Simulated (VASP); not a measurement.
# BiIr2: structure and properties in VASP, part 2 of 6

Wanted: the relaxed cell of BiIr2 and its properties. The cell is invented: it takes the structure of COD entry 9009054, PIr2 (space group 225 there), with some of its atoms replaced by other elements, volume scaled by an estimate. It may not be a known or stable phase.

VASP 6.6.1; vdW-DF-cx; plane waves and PAW (Bi_d, Ir); invented cell.

Still holding for the runs below: This run has no spin polarisation. Its electron count is odd, so without a moment it is a metal by construction. The k-mesh is coarse for a metal.

So far. Step 2 (Rough relaxation of the start cell): It ends with forces that vanish by symmetry and a pressure of 0.00 GPa.

## 3. Full relaxation (vdW-DF-cx)

Properties are meant for the cell that this level of theory prefers, so cell and atoms are relaxed first (ISIF = 3) until forces and stress are small; EDIFFG sets the threshold.

INCAR

```
SYSTEM = BiIr2
PREC = Accurate
ENCUT = 400
EDIFF = 1E-06
NELM = 100
ISMEAR = 0
SIGMA = 0.05
LREAL = .FALSE.
ALGO = Normal
GGA = CX
AGGAC = 0
LUSE_VDW = .TRUE.
LASPH = .TRUE.
NBANDS = 22
LORBIT = 11
LWAVE = .FALSE.
LCHARG = .FALSE.
IBRION = 2
NSW = 60
ISIF = 3
EDIFFG = -0.01
```

POSCAR

```
BiIr2
1.0
    0.0000000000      3.0890679032      3.0890679032
    3.0890679032      0.0000000000      3.0890679032
    3.0890679032      3.0890679032      0.0000000000
Bi Ir
1 2
Direct
    0.0000000000      0.0000000000      0.0000000000
    0.2500000000      0.2500000000      0.2500000000
    0.7500000000      0.7500000000      0.7500000000
```

KPOINTS

```
Automatic mesh
0
Gamma
6 6 6
0 0 0
```

Potentials, in the order of the species: Bi_d and Ir (PBE family, release 64).

On the command line:

```sh
mpirun -np 1 vasp_std
```

Output:

```text
[banner, memory and clock lines left out]
running    1 mpi-ranks, on    1 nodes
 distrk:  each k-point on    1 cores,    1 groups
 distr:  one band on    1 cores,    1 groups

 POSCAR found type information on POSCAR BiIr
 POSCAR found :  2 types and       3 ions
 [... a notice as in an earlier step ...]

 [... a notice as in an earlier step ...]

 LDA part: xc-table for (Slater+PW92), standard interpolation
 POSCAR, INCAR and KPOINTS ok, starting setup
 FFT: planning ... GRIDC
 FFT: planning ... GRID_SOFT
 FFT: planning ... GRID
 WAVECAR not read
 entering main loop
       N       E                     dE             d eps       ncg     rms          rms(c)
DAV:   1     0.330845340299E+03    0.33085E+03   -0.13216E+04   704   0.140E+03
DAV:   2     0.127249375540E+02   -0.31812E+03   -0.30214E+03   704   0.449E+02
DAV:   3    -0.118120183037E+02   -0.24537E+02   -0.23418E+02   862   0.139E+02
DAV:   4    -0.124779985861E+02   -0.66598E+00   -0.66484E+00   812   0.247E+01
DAV:   5    -0.125034247351E+02   -0.25426E-01   -0.25420E-01  1092   0.432E+00    0.118E+01
DAV:   6    -0.120832077458E+02    0.42022E+00   -0.11710E+00   906   0.106E+01    0.468E+00
DAV:   7    -0.120352914453E+02    0.47916E-01   -0.62231E-02   908   0.358E+00    0.240E+00
DAV:   8    -0.120257709939E+02    0.95205E-02   -0.21823E-02   950   0.167E+00    0.147E-01
DAV:   9    -0.120251248715E+02    0.64612E-03   -0.45460E-03   854   0.996E-01    0.506E-02
DAV:  10    -0.120251132903E+02    0.11581E-04   -0.26980E-04   950   0.251E-01    0.210E-02
DAV:  11    -0.120251166398E+02   -0.33496E-05   -0.16709E-05   848   0.487E-02    0.109E-02
DAV:  12    -0.120251153267E+02    0.13132E-05   -0.28486E-06   812   0.218E-02    0.224E-03
DAV:  13    -0.120251154729E+02   -0.14624E-06   -0.22393E-07   538   0.613E-03
   1 F= -.12025115E+02 E0= -.12024410E+02  d E =-.120251E+02
 curvature:   0.00 expect dE= 0.000E+00 dE for cont linesearch  0.000E+00
 trial: gam= 0.00000 g(F)=  0.171E-47 g(S)=  0.125E-04 ort = 0.000E+00 (trialstep = 0.100E+01)
 search vector abs. value=  0.125E-04
 reached required accuracy - stopping structural energy minimisation
```

Elapsed: 26 s, on 1 MPI rank of AMD EPYC 9R14 (Zen 4), shared host; peak memory 0.3 GiB.

From OUTCAR (step 3):

```text
  LATTYP: Found a face centered cubic cell.
 ALAT       =     6.1781358064

The static configuration has the point symmetry O_h .

 Found     16 irreducible k-points:

   k-points           NKPTS =     16   k-points in BZ     NKDIM =     16   number of bands    NBANDS=     22

   dimension x,y,z NGX =    28 NGY =   28 NGZ =   28
   dimension x,y,z NGXF=    56 NGYF=   56 NGZF=   56

   ENCUT  =  400.0 eV  29.40 Ry    5.42 a.u.   7.12  7.12  7.12*2*pi/ulx,y,z

   NELECT =      33.0000    total number of electrons

 E-fermi :   8.1881

 k-point     1 :       0.0000    0.0000    0.0000
  band No.  band energies     occupation
    ...
     10       4.3689      2.00000
     11       4.3689      2.00000
     12       7.6984      2.00000
     13       7.6984      2.00000
     14       7.6984      2.00000
     15       8.7391      0.00000
     16       8.8513      0.00000
     17       8.8513      0.00000
     18      13.0722      0.00000
     19      13.0722      0.00000
    ...

 k-point     2 :       0.1667    0.0000    0.0000
  band No.  band energies     occupation
    ...
     10       4.5438      2.00000
     11       4.5438      2.00000
     12       7.2303      2.00000
     13       7.4631      2.00000
     14       7.4631      2.00000
     15       8.2194      0.37504
     16       8.2194      0.37499
     17       9.1879      0.00000
     18      10.2404      0.00000
     19      12.5941      0.00000
    ...

Total vdW correction in eV:      5.0116781

  Total        0.0161140      0.0161140      0.0161140     -0.0000000     -0.0000000      0.0000000
  in kB        0.4379279      0.4379279      0.4379279     -0.0000000     -0.0000000      0.0000000
  external PRESSURE =       0.4379279 kB  Pullay stress =       0.0000000 kB

  energy-cutoff  :      400.00
  volume of cell :       58.95
      direct lattice vectors                 reciprocal lattice vectors
     0.000000000  3.089067903  3.089067903    -0.161861123  0.161861123  0.161861123
     3.089067903  0.000000000  3.089067903     0.161861123 -0.161861123  0.161861123
     3.089067903  3.089067903  0.000000000     0.161861123  0.161861123 -0.161861123

 POSITION                                       TOTAL-FORCE (eV/Angst)
 -----------------------------------------------------------------------------------
      0.00000      0.00000      0.00000        -0.000000      0.000000     -0.000000
      1.54453      1.54453      1.54453         0.000000     -0.000000     -0.000000
      4.63360      4.63360      4.63360         0.000000      0.000000      0.000000
 -----------------------------------------------------------------------------------
    total drift:                               -0.000000      0.000000      0.000000

  FREE ENERGIE OF THE ION-ELECTRON SYSTEM (eV)
  ---------------------------------------------------
  free  energy   TOTEN  =       -12.0251154729 eV

  energy  without entropy=      -12.0237054039  energy(sigma->0) =      -12.02441044

Total vdW correction in eV:      5.0116857

 total charge
# of ion       s       p       d       tot
------------------------------------------
    1        1.356   1.600  10.115  13.072
    2        0.534   0.431   7.251   8.216
    3        0.534   0.431   7.251   8.216
--------------------------------------------------
tot          2.424   2.463  24.616  29.503

[... 2 parts as in an earlier step ...]

[... 7 further parts left out ...]
```

CONTCAR:

```
BiIr2
   1.00000000000000
     0.0000000000000000    3.0890679032000001    3.0890679032000001
     3.0890679032000001    0.0000000000000000    3.0890679032000001
     3.0890679032000001    3.0890679032000001    0.0000000000000000
  Bi              Ir
     1     2
Direct
     0.0000000000000000    0.0000000000000000    0.0000000000000000
     0.2500000000000000    0.2500000000000000    0.2500000000000000
     0.7500000000000000    0.7500000000000000    0.7500000000000000
```

Little changed from the start: no atom moved by 0.005 Å and no cell edge by 0.1 %.

This step gave:

```
irreducible k-points            : 16
free energy (TOTEN)             : -12.03 eV
energy at zero smearing         : -12.02 eV
Fermi energy                    : 8.188 eV
pressure                        : 0.04379 GPa
SCF cycles over all ionic steps : 13
```

It ends with forces that vanish by symmetry and a pressure of 0.04 GPa.

## 4. Density, ELF and potential (vdW-DF-cx)

The relaxed cell gets a fresh self-consistent run, on a basis set for its own volume, to fix the density and to check the remaining stress.

Changes to INCAR since step 3:

```diff
@@ -16,6 +16,5 @@
 LWAVE = .FALSE.
-LCHARG = .FALSE.
-IBRION = 2
-NSW = 60
-ISIF = 3
-EDIFFG = -0.01
+LCHARG = .TRUE.
+ISIF = 2
+LELF = .TRUE.
+LVHAR = .TRUE.
```

POSCAR is that of step 3.

KPOINTS is that of step 3.

On the command line:

```sh
mpirun -np 1 vasp_std
```

Output:

```text
[... set-up lines as in an earlier step ...]
 entering main loop
       N       E                     dE             d eps       ncg     rms          rms(c)
[... 13 cycles as in an earlier step ...]
   1 F= -.12025115E+02 E0= -.12024410E+02  d E =-.141007E-02
```

Wall time 26 s (1 MPI rank); peak memory 0.3 GiB.

Parts of OUTCAR (step 4):

```text
The static configuration has the point symmetry O_h .

 Found     16 irreducible k-points:

   NELECT =      33.0000    total number of electrons

 E-fermi :   8.1881

Total vdW correction in eV:      5.0116781

Total vdW correction in eV:      5.0116857

[... 20 parts as in an earlier step ...]
```

This step gave:

- SCF cycles: 13

Valence electrons inside each PAW sphere by angular momentum. Sphere charges, by row:

```csv
atom,s (e),p (e),d (e),tot (e)
Bi1,1.356,1.6,10.12,13.07
Ir2,0.534,0.431,7.251,8.216
Ir3,0.534,0.431,7.251,8.216
```

Electrostatic potential energy in the ac plane of a cell with a along [110], b along [-110] and c along [001] of the cube at fractional y = 0.000, with atoms of Bi and Ir within 0.2 Å of it. With pseudopotentials it is smooth inside the atoms' cores, unlike the true potential.

Ten even steps from '_' (-86 eV) to '@' (5 eV), each cell a mean:
```
____++%%@@@@@@@@@@##::______++%%@@@@@@@@@@##::__
::==##%%%%####%%%%%%++::::==##%%%%####%%%%%%++::
##%%%%%%**++==**##%%%%####%%%%%%**++==**##%%%%##
@@@@@@%%++----==##%%@@@@@@@@@@%%++----==##%%@@@@
@@@@@@%%**==--++##@@@@@@@@@@@@%%**==--++##@@@@@@
@@@@@@@@##**++##%%@@@@@@@@@@@@@@##**++##%%@@@@@@
@@@@@@@@@@%%%%%%@@@@@@@@@@@@@@@@@@%%%%%%@@@@@@@@
@@@@@@@@@@@@@@@@@@@@@@@@@@@@@@@@@@@@@@@@@@@@@@@@
@@@@@@@@@@@@@@@@@@@@@@@@@@@@@@@@@@@@@@@@@@@@@@@@
@@@@@@@@%%####%%@@@@@@@@@@@@@@@@%%####%%@@@@@@@@
@@@@@@%%##++==**%%@@@@@@@@@@@@%%##++==**%%@@@@@@
@@@@@@%%++----==##@@@@@@@@@@@@%%++----==##@@@@@@
@@@@@@%%**==--++##%%@@@@@@@@@@%%**==--++##%%@@@@
++##%%%%##**++**%%%%##**++##%%%%##**++**%%%%##**
__::**%%%%%%%%%%@@%%==..__::**%%%%%%%%%%@@%%==..
____==%%@@@@@@@@@@##::______==%%@@@@@@@@@@##::__
```
Columns run along a (8.7 Å; values clipped at the 3rd and 97th percentile), rows up along c (6.2 Å), edges of the conventional cell, whose origin can differ from the input's. Atoms in or near the plane, at fractional coordinates: Bi at (0.00, 0.00), Bi at (0.50, 0.00), Ir at (0.25, 0.25), Ir at (0.75, 0.25), Ir at (0.25, 0.75), Ir at (0.75, 0.75).

Valence density in the ac plane of a cell with a along [110], b along [-110] and c along [001] of the cube at fractional y = 0.000, with atoms of Bi and Ir within 0.2 Å of it. It is the smooth field of the valence electrons, not physical close to the nuclei.

Ten steps, logarithmic in the rise over the least value, from '_' (0.02 × 1e0 e/Å³) to '@' (9.21 × 1e0 e/Å³), each cell a mean:
```
@@%%++------------==##@@@@%%++------------==##@@
##**==--========--==++####**==--========--==++##
==----==++******==----====----==++******==----==
::::::==**####**++--::::::::::==**####**++--::::
....::==++**##**++--........::==++**##**++--....
____..--==++++++==::..______..--==++++++==::..__
____..::----==--::..________..::----==--::..____
______..::::::::..____________..::::::::..______
______..::----::....__________..::----::....____
____..::--======--..________..::--======--..____
__..::--++******==::..____..::--++******==::..__
....::==**####**++--::......::==**####**++--::..
::::--==****##**++--::::::::--==****##**++--::::
++==--==++++++++==--==++++==--==++++++++==--==++
%%##++----====----==**%%%%##++----====----==**%%
@@%%**--::::::::--==##@@@@%%**--::::::::--==##@@
```
Columns run along a (8.7 Å), rows up along c (6.2 Å), edges of the conventional cell, whose origin can differ from the input's. Atoms in or near the plane, at fractional coordinates: Bi at (0.00, 0.00), Bi at (0.50, 0.00), Ir at (0.25, 0.25), Ir at (0.75, 0.25), Ir at (0.25, 0.75), Ir at (0.75, 0.75).

ELF in the ac plane of a cell with a along [110], b along [-110] and c along [001] of the cube at fractional y = 0.000, with atoms of Bi and Ir within 0.2 Å of it. It is the smooth field of the valence electrons, not physical close to the nuclei.

Ten even steps from '0' (0.02) to '9' (0.47), each cell a mean:
```
369766667984369766667984
799775467898799775467898
877861037778877861037778
456620015654456620015654
235630015642235630015642
124652146531124652146531
012455555310012455555310
001356764200001356764200
002456654310002456654310
013564456420013564456420
124651036531124651036531
345620005643345620005643
666730016765666730016765
998873158789998873158789
589775567896589775567896
659777777974659777777974
```
Columns run along a (8.7 Å), rows up along c (6.2 Å), edges of the conventional cell, whose origin can differ from the input's. Atoms in or near the plane, at fractional coordinates: Bi at (0.00, 0.00), Bi at (0.50, 0.00), Ir at (0.25, 0.25), Ir at (0.75, 0.25), Ir at (0.25, 0.75), Ir at (0.75, 0.75).

In this run the pressure is 0.04 GPa, small enough to go on.

## 5. Bands along the symmetry lines (vdW-DF-cx)

The mesh alone shows little of the dispersion and can miss band extrema, so KPOINTS_OPT adds a path through the symmetry points after the self-consistent cycle.

Changes to INCAR since step 4:

```diff
@@ -13,8 +13,5 @@
 LASPH = .TRUE.
-NBANDS = 22
+NBANDS = 29
 LORBIT = 11
 LWAVE = .FALSE.
-LCHARG = .TRUE.
-ISIF = 2
-LELF = .TRUE.
-LVHAR = .TRUE.
+LCHARG = .FALSE.
```

POSCAR is that of step 4.

KPOINTS is that of step 4.

KPOINTS_OPT

```
Line mode
16
Line-mode
Reciprocal
  0.00000000   0.00000000   0.00000000 GAMMA
  0.50000000   0.00000000   0.50000000 X

  0.50000000   0.00000000   0.50000000 X
  0.50000000   0.25000000   0.75000000 W

  0.50000000   0.25000000   0.75000000 W
  0.37500000   0.37500000   0.75000000 K

  0.37500000   0.37500000   0.75000000 K
  0.00000000   0.00000000   0.00000000 GAMMA

  0.00000000   0.00000000   0.00000000 GAMMA
  0.50000000   0.50000000   0.50000000 L

  0.50000000   0.50000000   0.50000000 L
  0.62500000   0.25000000   0.62500000 U

  0.62500000   0.25000000   0.62500000 U
  0.50000000   0.25000000   0.75000000 W

  0.50000000   0.25000000   0.75000000 W
  0.50000000   0.50000000   0.50000000 L

  0.50000000   0.50000000   0.50000000 L
  0.37500000   0.37500000   0.75000000 K

  0.62500000   0.25000000   0.62500000 U
  0.50000000   0.00000000   0.50000000 X
```

On the command line:

```sh
mpirun -np 1 vasp_std
```

Output:

```text
[... set-up lines as in an earlier step ...]
 entering main loop
       N       E                     dE             d eps       ncg     rms          rms(c)
DAV:   1     0.326232311369E+03    0.32623E+03   -0.12494E+04   928   0.105E+03
DAV:   2     0.116295060943E+02   -0.31460E+03   -0.29048E+03   943   0.353E+02
DAV:   3    -0.118163060552E+02   -0.23446E+02   -0.22949E+02  1079   0.107E+02
DAV:   4    -0.124790281659E+02   -0.66272E+00   -0.66180E+00  1073   0.181E+01
DAV:   5    -0.125035828782E+02   -0.24555E-01   -0.24553E-01  1286   0.318E+00    0.118E+01
DAV:   6    -0.120829849996E+02    0.42060E+00   -0.75993E-01  1086   0.806E+00    0.467E+00
DAV:   7    -0.120351917887E+02    0.47793E-01   -0.56805E-02  1193   0.304E+00    0.244E+00
DAV:   8    -0.120257675582E+02    0.94242E-02   -0.17470E-02  1194   0.122E+00    0.151E-01
DAV:   9    -0.120251036437E+02    0.66391E-03   -0.30412E-03  1115   0.703E-01    0.497E-02
DAV:  10    -0.120251167106E+02   -0.13067E-04   -0.15239E-04  1300   0.132E-01    0.240E-02
DAV:  11    -0.120251164938E+02    0.21674E-06   -0.91830E-06  1078   0.285E-02
   1 F= -.12025116E+02 E0= -.12024411E+02  d E =-.141007E-02
 Start KPOINTS_OPT (optional k-point list driver)
k-point batch [1-16\160]
       N       E                     dE             ncg
DAV:   1     0.478245693211E+04   -0.26802E+04      928
DAV:   2    -0.227380315190E+03   -0.50098E+04      953
DAV:   3    -0.622216564934E+03   -0.39484E+03     1024
DAV:   4    -0.633715757848E+03   -0.11499E+02     1122
DAV:   5    -0.634155643803E+03   -0.43989E+00     1296
DAV:   6    -0.634163582353E+03   -0.79385E-02     1165
DAV:   7    -0.634163779535E+03   -0.19718E-03     1327
DAV:   8    -0.634163781058E+03   -0.15236E-05      816
DAV:   9    -0.634163781178E+03   -0.11995E-06      605
[...]
k-point batch [145-160\160]
       N       E                     dE             ncg
DAV:   1     0.464538597010E+04   -0.10427E+05      946
DAV:   2    -0.316522709665E+03   -0.49619E+04      933
DAV:   3    -0.691555764497E+03   -0.37503E+03     1124
DAV:   4    -0.702357638619E+03   -0.10802E+02     1110
DAV:   5    -0.702753723959E+03   -0.39609E+00     1327
DAV:   6    -0.702763809552E+03   -0.10086E-01     1192
DAV:   7    -0.702763956424E+03   -0.14687E-03     1351
DAV:   8    -0.702763957433E+03   -0.10088E-05      880
DAV:   9    -0.702763957604E+03   -0.17135E-06      793
```

The job ended after 82 s (1 MPI rank; peak memory 0.3 GiB).

From OUTCAR (step 5):

```text
   k-points           NKPTS =     16   k-points in BZ     NKDIM =     16   number of bands    NBANDS=     29

   NELECT =      33.0000    total number of electrons

 E-fermi :   8.1882

 k-point     1 :       0.0000    0.0000    0.0000
  band No.  band energies     occupation
    ...
     10       4.3690      2.00000
     11       4.3690      2.00000
     12       7.6985      2.00000
     13       7.6985      2.00000
     14       7.6985      2.00000
     15       8.7388      0.00000
     16       8.8514      0.00000
     17       8.8514      0.00000
     18      13.0722      0.00000
     19      13.0722      0.00000
    ...

Total vdW correction in eV:      5.0116625

  Total        0.0160151      0.0160151      0.0160151     -0.0000000      0.0000000      0.0000000
  in kB        0.4352380      0.4352380      0.4352380     -0.0000000      0.0000000      0.0000000
  external PRESSURE =       0.4352380 kB  Pullay stress =       0.0000000 kB

 POSITION                                       TOTAL-FORCE (eV/Angst)
 -----------------------------------------------------------------------------------
      0.00000      0.00000      0.00000        -0.000000      0.000000      0.000000
      1.54453      1.54453      1.54453         0.000000      0.000000      0.000000
      4.63360      4.63360      4.63360        -0.000000     -0.000000     -0.000000
 -----------------------------------------------------------------------------------
    total drift:                                0.000000      0.000000      0.000000

  FREE ENERGIE OF THE ION-ELECTRON SYSTEM (eV)
  ---------------------------------------------------
  free  energy   TOTEN  =       -12.0251164938 eV

  energy  without entropy=      -12.0237064249  energy(sigma->0) =      -12.02441146

Total vdW correction in eV:      5.0116590

[... 7 parts as in an earlier step ...]

[... 9 further parts left out ...]
```

Spin-orbit coupling is off here; with elements this heavy it splits and shifts levels by tenths of an eV or more.

This step gave:

```
SCF cycles : 11
bands      : 29
pressure   : 0.04352 GPa
```

Electronic bands along the path, in eV, zero at the Fermi level; # counts the bands kept:

```csv
point,#8,#9,#10,#11,#12,#13,#14,#15
Γ,-0.49,0.55,0.66,0.66,4.88,4.88,4.88,5.09
0.47 of the way,-1.35,-0.53,0.62,1.16,2.10,2.10,3.67,4.25
X,-1.45,-0.67,-0.67,-0.59,0.57,0.93,3.57,5.18
0.53 of the way,-1.45,-1.32,-0.87,-0.74,0.94,0.97,4.64,5.86
W,-1.77,-1.12,-1.04,-0.97,1.02,1.02,6.73,6.73
0.53 of the way,-1.60,-1.23,-1.03,-0.92,1.02,1.26,4.88,7.05
K,-1.47,-1.33,-1.09,-0.91,1.03,1.59,4.04,7.10
0.53 of the way,-1.19,-0.83,-0.78,1.08,1.68,3.20,4.05,6.40
Γ,-0.49,0.55,0.66,0.66,4.88,4.88,4.88,5.09
0.53 of the way,-1.06,-0.67,-0.67,0.16,1.87,4.26,4.26,6.73
L,-2.04,-1.70,-1.70,-1.54,2.50,4.13,4.13,7.14
0.53 of the way,-1.64,-1.31,-1.28,-1.02,1.62,2.77,4.07,6.86
U,-1.47,-1.33,-1.09,-0.91,1.03,1.59,4.04,7.10
0.53 of the way,-1.64,-1.21,-1.03,-0.93,1.02,1.20,5.09,7.04
W,-1.77,-1.12,-1.04,-0.97,1.02,1.02,6.73,6.73
0.53 of the way,-1.55,-1.31,-1.28,-1.02,1.66,2.46,4.62,6.39
L,-2.04,-1.70,-1.70,-1.54,2.50,4.13,4.13,7.14
0.53 of the way,-1.64,-1.31,-1.28,-1.02,1.62,2.77,4.07,6.86
K,-1.47,-1.33,-1.09,-0.91,1.03,1.59,4.04,7.10
jump to U,-1.47,-1.33,-1.09,-0.91,1.03,1.59,4.04,7.10
0.47 of the way,-1.41,-0.99,-0.98,-0.67,0.95,0.95,3.92,5.66
X,-1.45,-0.67,-0.67,-0.59,0.57,0.93,3.57,5.18
```

Of the projections kept (Bi, Ir), the largest for each band there; the rest of the weight can lie on other orbitals:

```csv
point,#8,#9,#10,#11,#12,#13,#14,#15
Γ,Ir 0.98,Bi 0.56,Ir 1.00,Ir 1.00,Ir 0.81,Ir 0.81,Ir 0.81,Ir 0.52
X,Ir 0.96,Ir 0.86,Ir 0.86,Ir 1.00,Ir 1.00,Ir 0.95,Ir 0.93,Ir 0.74
W,Ir 0.97,Ir 1.00,Ir 0.94,Ir 0.96,Ir 0.95,Ir 0.95,Ir 0.69,Ir 0.69
K,Ir 0.97,Ir 0.97,Ir 0.96,Ir 0.98,Ir 0.95,Ir 0.85,Ir 0.82,Ir 0.72
Γ,Ir 0.98,Bi 0.56,Ir 1.00,Ir 1.00,Ir 0.81,Ir 0.81,Ir 0.81,Ir 0.52
L,Ir 0.99,Ir 0.97,Ir 0.97,Ir 0.93,Ir 0.75,Ir 0.69,Ir 0.69,Ir 1.00
```

There is no gap at this level.

(Continued in part 3 of 6.)

[Lines on the potential files, build, host, timing and source positions are cut from VASP's logs without a mark.]

[Logs are printed without paths, hosts, clocks, repeated set-up lines and the standing remarks that a program may print on its own settings, such as how far it seeks lower states.]

[Hosts, paths, dates, database ids (printed as entryN), source tags and the programs' standing remarks are cut or masked in the printed files.]

[A measured line is paired with the nearest computed mode of its activity, which favours agreement.]

[In band tables of VASP the shares of atoms and orbitals are scaled to a sum of 1 inside the atoms' spheres.]
